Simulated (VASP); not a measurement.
A cell of Cr (bcc, AFM order) near equilibrium:

```xyz
2
Lattice="2.8573 0.0000 0.0000 0.0000 2.8573 0.0000 0.0000 0.0000 2.8573" Properties=species:S:1:pos:R:3 pbc="T T T"
Cr     0.0000     0.0000     0.0000
Cr     1.4287     1.4287     1.4287
```
Starting moments (μB, in the order of the record's atoms Cr Cr): 1.0 -1.0.

Computed with PBE GGA, VASP's PBE PAW potentials (set 64) (plane waves; VASP).

```
run               ΔE (meV/atom)    σxx    σyy    σzz  largest shear component, with its sign (GPa)  largest force (eV/Å)
----------------  -------------  -----  -----  -----  --------------------------------------------  --------------------
as it is                    0.0   1.25   1.25   1.25                                          0.00                 0.000
after one change            8.7  -7.64  -7.64  -0.47                                          0.00                 0.000
```
Stress is in GPa, positive when the cell is compressed.

Question: Name the change that produced these shifts.
A) uniaxial strain of +3.0 % along x
B) uniaxial strain of +4.0 % along z
C) biaxial strain of +3.0 % in the xy plane
D) biaxial strain of +2.0 % in the xy plane

Answer: D, biaxial strain of +2.0 % in the xy plane

The compound is Cr in the bcc, AFM order structure. The spin order is the one that the start imposed; others were not tried in this run.
